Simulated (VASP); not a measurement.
## A VASP study of Mn2Ga2S5 (PBEsol + U): structure first, properties next

Wanted: the relaxed cell of Mn2Ga2S5 and its properties. The steps: full relaxation (PBEsol + U), second relaxation, single point with fields (PBEsol + U), band structure (PBEsol + U), total and projected DOS (PBEsol + U) and zone-centre phonons (PBEsol + U). The start is a computed cell from the Materials Project.

Program: VASP 6.6.1. Level of theory: PBEsol, DFT+U (Mn d 3 eV), spin-polarised from a ferromagnetic start; plane waves and PAW (Mn_pv, Ga_d, S). Results are calculated unless marked as measured.

### 1. The starting structure

Before any relaxation, the start is as follows. Symmetry: P-3m1, No. 164, trigonal system. Conventional cell: a = 3.728 Å, b = 3.728 Å, c = 15.333 Å, α = 90.00°, β = 90.00°, γ = 120.00°. Mn has 6 S at 2.52 to 2.63 Å nearest. Nearest to Ga lie 4 S at 2.23 to 2.38 Å. Nearest to S lie 6 Mn at 2.63 Å. S has 1 Ga at 2.23 Å and 3 Mn at 2.52 Å nearest. S has 3 Ga at 2.38 Å nearest. Farther neighbours and most contacts between anions are not listed.

Coordinates:

```cif
data_structure
_symmetry_space_group_name_H-M 'P 1'
_symmetry_Int_Tables_number 1
_cell_length_a 3.7280
_cell_length_b 3.7280
_cell_length_c 15.3335
_cell_angle_alpha 90.000
_cell_angle_beta 90.000
_cell_angle_gamma 120.000
_cell_volume 184.55
loop_
_atom_site_label
_atom_site_type_symbol
_atom_site_fract_x
_atom_site_fract_y
_atom_site_fract_z
_atom_site_occupancy
Mn1 Mn 0.33333 0.66667 0.40190 1
Mn2 Mn 0.66667 0.33333 0.59810 1
Ga3 Ga 0.33333 0.66667 0.82860 1
Ga4 Ga 0.66667 0.33333 0.17140 1
S5 S 0.00000 0.00000 0.50000 1
S6 S 0.33333 0.66667 0.68311 1
S7 S 0.66667 0.33333 0.31689 1
S8 S 0.33333 0.66667 0.10589 1
S9 S 0.66667 0.33333 0.89411 1
```

### 2. Full relaxation (PBEsol + U)

The start need not lie at this functional's minimum. ISIF = 3 frees volume, shape and positions, and EDIFFG sets the threshold on forces and stress at which the search stops. PBEsol restores the gradient expansion of exchange and is tuned for the cells of solids. A Hubbard U penalises fractional filling of the localised shell, which semilocal functionals favour.

INCAR

```
SYSTEM = Mn2Ga2S5
PREC = Accurate
ENCUT = 400
EDIFF = 1E-06
NELM = 100
ISMEAR = 0
SIGMA = 0.05
LREAL = .FALSE.
ALGO = Normal
GGA = PS
NBANDS = 60
ISPIN = 2
MAGMOM = 4 4 0 0 0 0 0 0 0
LDAU = .TRUE.
LDAUTYPE = 2
LDAUL = 2 -1 -1
LDAUU = 3 0 0
LDAUJ = 0 0 0
LDAUPRINT = 1
LASPH = .TRUE.
LMAXMIX = 4
LORBIT = 11
LWAVE = .FALSE.
LCHARG = .FALSE.
KPAR = 8
IBRION = 2
NSW = 60
ISIF = 3
EDIFFG = -0.01
```

POSCAR

```
Mn2Ga2S5
1.0
    3.7279544901      0.0000000000      0.0000000000
   -1.8639772451      3.2285032926      0.0000000000
    0.0000000000      0.0000000000     15.3334560000
Mn Ga S
2 2 5
Direct
    0.3333333300      0.6666666700      0.4018990000
    0.6666666700      0.3333333300      0.5981010000
    0.3333333300      0.6666666700      0.8286040000
    0.6666666700      0.3333333300      0.1713960000
    0.0000000000      0.0000000000      0.5000000000
    0.3333333300      0.6666666700      0.6831100000
    0.6666666700      0.3333333300      0.3168900000
    0.3333333300      0.6666666700      0.1058920000
    0.6666666700      0.3333333300      0.8941080000
```

KPOINTS

```
Automatic mesh
0
Gamma
6 6 2
0 0 0
```

Potentials, in the order of the species: Mn_pv, Ga_d and S (PBE family, release 64).

The run is started by

```
$ mpirun -np 8 vasp_std
```

What it wrote:

```text
[banner, memory and clock lines left out]
running    8 mpi-ranks, on    1 nodes
 distrk:  each k-point on    1 cores,    8 groups
 distr:  one band on    1 cores,    1 groups

 POSCAR found type information on POSCAR MnGaS
 POSCAR found :  3 types and       9 ions
|                                                                             |
|           W    W    AA    RRRRR   N    N  II  N    N   GGGG   !!!           |
|           W    W   A  A   R    R  NN   N  II  NN   N  G    G  !!!           |
|           W    W  A    A  R    R  N N  N  II  N N  N  G       !!!           |
|           W WW W  AAAAAA  RRRRR   N  N N  II  N  N N  G  GGG   !            |
|           WW  WW  A    A  R   R   N   NN  II  N   NN  G    G                |
|           W    W  A    A  R    R  N    N  II  N    N   GGGG   !!!           |
|                                                                             |
|     For optimal performance we recommend to set                             |
|       NCORE = 2 up to number-of-cores-per-socket                            |
|     NCORE specifies how many cores store one orbital (NPAR=cpu/NCORE).      |
|     This setting can greatly improve the performance of VASP for DFT.       |
|     The default, NCORE=1 might be grossly inefficient on modern             |
|     multi-core architectures or massively parallel machines. Do your        |
|     Unfortunately you need to use the default for GW and RPA                |
|     calculations (for HF NCORE is supported but not extensively tested      |
|     yet).                                                                   |
|                                                                             |

|                                                                             |
|               ----> ADVICE to this user running VASP <----                  |
|                                                                             |
|     You enforced a specific xc type in the INCAR file but a different       |
|     [... a line on the potential file left out ...]
|     I HOPE YOU KNOW WHAT YOU ARE DOING!                                     |
|                                                                             |

 LDA part: xc-table for (Slater+PW92), standard interpolation
 POSCAR, INCAR and KPOINTS ok, starting setup
 FFT: planning ... GRIDC
 FFT: planning ... GRID_SOFT
 FFT: planning ... GRID
 WAVECAR not read
 entering main loop
       N       E                     dE             d eps       ncg     rms          rms(c)
DAV:   1     0.806835543986E+03    0.80684E+03   -0.33835E+04  3968   0.147E+03
DAV:   2     0.758297070544E+02   -0.73101E+03   -0.67480E+03  3600   0.473E+02
DAV:   3    -0.437370394706E+02   -0.11957E+03   -0.11570E+03  3960   0.155E+02
DAV:   4    -0.516962763107E+02   -0.79592E+01   -0.78846E+01  4124   0.424E+01
DAV:   5    -0.519750452416E+02   -0.27877E+00   -0.27817E+00  4320   0.783E+00    0.209E+01
DAV:   6    -0.512181878937E+02    0.75686E+00   -0.29349E+01  3936   0.381E+01    0.226E+01
DAV:   7    -0.513484204461E+02   -0.13023E+00   -0.33844E+00  3868   0.114E+01    0.126E+01
DAV:   8    -0.510989784865E+02    0.24944E+00   -0.67018E-01  4448   0.782E+00    0.693E+00
DAV:   9    -0.511868099293E+02   -0.87831E-01   -0.49868E-01  4688   0.443E+00    0.215E+00
DAV:  10    -0.511900343847E+02   -0.32245E-02   -0.20654E-01  3976   0.310E+00    0.102E+00
DAV:  11    -0.511998410397E+02   -0.98067E-02   -0.19429E-02  4564   0.687E-01    0.524E-01
DAV:  12    -0.512070428313E+02   -0.72018E-02   -0.68641E-03  3912   0.325E-01    0.295E-01
DAV:  13    -0.512094515630E+02   -0.24087E-02   -0.11543E-03  4336   0.250E-01    0.189E-01
DAV:  14    -0.512107119814E+02   -0.12604E-02   -0.48524E-04  3996   0.863E-02    0.132E-01
DAV:  15    -0.512114528016E+02   -0.74082E-03   -0.48933E-04  3900   0.901E-02    0.522E-02
DAV:  16    -0.512115478686E+02   -0.95067E-04   -0.81568E-05  4108   0.393E-02    0.244E-02
DAV:  17    -0.512115698910E+02   -0.22022E-04   -0.22944E-05  3544   0.236E-02    0.126E-02
DAV:  18    -0.512115721202E+02   -0.22292E-05   -0.42178E-06  3652   0.974E-03    0.452E-03
DAV:  19    -0.512115726168E+02   -0.49661E-06   -0.59774E-07  2236   0.327E-03
   1 F= -.51211573E+02 E0= -.51210948E+02  d E =-.512116E+02  mag=     9.9741
 curvature:   0.00 expect dE= 0.000E+00 dE for cont linesearch  0.000E+00
 trial: gam= 0.00000 g(F)=  0.250E-01 g(S)=  0.869E-01 ort = 0.000E+00 (trialstep = 0.100E+01)
 search vector abs. value=  0.112E+00
 bond charge predicted
       N       E                     dE             d eps       ncg     rms          rms(c)
DAV:   1    -0.523247998643E+02   -0.11132E+01   -0.19348E+01  4284   0.390E+01    0.967E+00
DAV:   2    -0.513234843811E+02    0.10013E+01   -0.35657E+00  4124   0.208E+01    0.772E+00
DAV:   3    -0.513270301447E+02   -0.35458E-02   -0.33122E-01  4548   0.326E+00    0.230E+00
DAV:   4    -0.512650628246E+02    0.61967E-01   -0.58888E-02  4920   0.191E+00    0.127E+00
DAV:   5    -0.512460772566E+02    0.18986E-01   -0.39053E-02  4784   0.111E+00    0.713E-01
DAV:   6    -0.512437993651E+02    0.22779E-02   -0.70860E-03  4404   0.394E-01    0.360E-01
DAV:   7    -0.512434811984E+02    0.31817E-03   -0.11771E-03  4448   0.202E-01    0.130E-01
DAV:   8    -0.512434851904E+02   -0.39920E-05   -0.19793E-04  4480   0.669E-02    0.875E-02
DAV:   9    -0.512434932398E+02   -0.80494E-05   -0.56159E-05  3976   0.344E-02    0.412E-02
DAV:  10    -0.512434919367E+02    0.13031E-05   -0.14477E-05  4036   0.253E-02    0.143E-02
DAV:  11    -0.512434919227E+02    0.14021E-07   -0.53317E-06  3428   0.898E-03
   2 F= -.51243492E+02 E0= -.51243387E+02  d E =-.319193E-01  mag=     9.9963
[... from here on, the cycles between the ionic steps are left out ...]
   3 F= -.51251499E+02 E0= -.51251189E+02  d E =-.399263E-01  mag=     9.9903
   4 F= -.51251486E+02 E0= -.51251188E+02  d E =-.399129E-01  mag=     9.9905
   5 F= -.51256432E+02 E0= -.51256167E+02  d E =-.494685E-02  mag=     9.9915
   6 F= -.51258103E+02 E0= -.51257866E+02  d E =-.661701E-02  mag=     9.9926
   7 F= -.51259393E+02 E0= -.51259310E+02  d E =-.129044E-02  mag=     9.9976
   8 F= -.51259547E+02 E0= -.51259434E+02  d E =-.144490E-02  mag=     9.9971
   9 F= -.51259547E+02 E0= -.51259435E+02  d E =-.144474E-02  mag=     9.9971
  10 F= -.51259765E+02 E0= -.51259636E+02  d E =-.217631E-03  mag=     9.9967
  11 F= -.51259825E+02 E0= -.51259683E+02  d E =-.278184E-03  mag=     9.9962
  12 F= -.51259893E+02 E0= -.51259758E+02  d E =-.679631E-04  mag=     9.9963
 trial-energy change:   -0.000068  1 .order   -0.000080   -0.000257    0.000096
 step:   0.6957(harm=  0.7423)  dis= 0.00156  next Energy=   -51.259909 (dE=-0.836E-04)
 bond charge predicted
       N       E                     dE             d eps       ncg     rms          rms(c)
DAV:   1    -0.512597878708E+02    0.10544E-03   -0.79434E-03  4924   0.125E+00    0.113E-01
DAV:   2    -0.512599150120E+02   -0.12714E-03   -0.22038E-03  3704   0.286E-01    0.553E-02
DAV:   3    -0.512599148755E+02    0.13655E-06   -0.12555E-04  4840   0.671E-02    0.245E-02
DAV:   4    -0.512599088474E+02    0.60280E-05   -0.98473E-06  4084   0.220E-02    0.146E-02
DAV:   5    -0.512599068568E+02    0.19907E-05   -0.26808E-06  3240   0.106E-02    0.782E-03
DAV:   6    -0.512599063747E+02    0.48202E-06   -0.90089E-07  1824   0.582E-03
  13 F= -.51259906E+02 E0= -.51259769E+02  d E =-.809123E-04  mag=     9.9963
 curvature:  -0.65 expect dE=-0.244E-04 dE for cont linesearch -0.345E-06
 trial: gam= 0.07489 g(F)=  0.196E-04 g(S)=  0.177E-04 ort = 0.155E-04 (trialstep = 0.955E+00)
 search vector abs. value=  0.422E-04
 reached required accuracy - stopping structural energy minimisation
```

Wall time 5.1 min (8 MPI ranks of AMD EPYC 7R13 (Zen 3), shared host); peak memory 3 GiB.

The logs omit lines about the potential files and the build; timing stands in the text.

(Part 1 of 8 ends here.)

[Lines on the potential files, build, host, timing and source positions are cut from VASP's logs without a mark.]

[Logs are printed without paths, hosts, clocks, repeated set-up lines and the standing remarks that a program may print on its own settings, such as how far it seeks lower states.]

[Hosts, paths, dates, database ids (printed as entryN), source tags and the programs' standing remarks are cut or masked in the printed files.]

[A measured line is paired with the nearest computed mode of its activity, which favours agreement.]

[In band tables of VASP the shares of atoms and orbitals are scaled to a sum of 1 inside the atoms' spheres.]
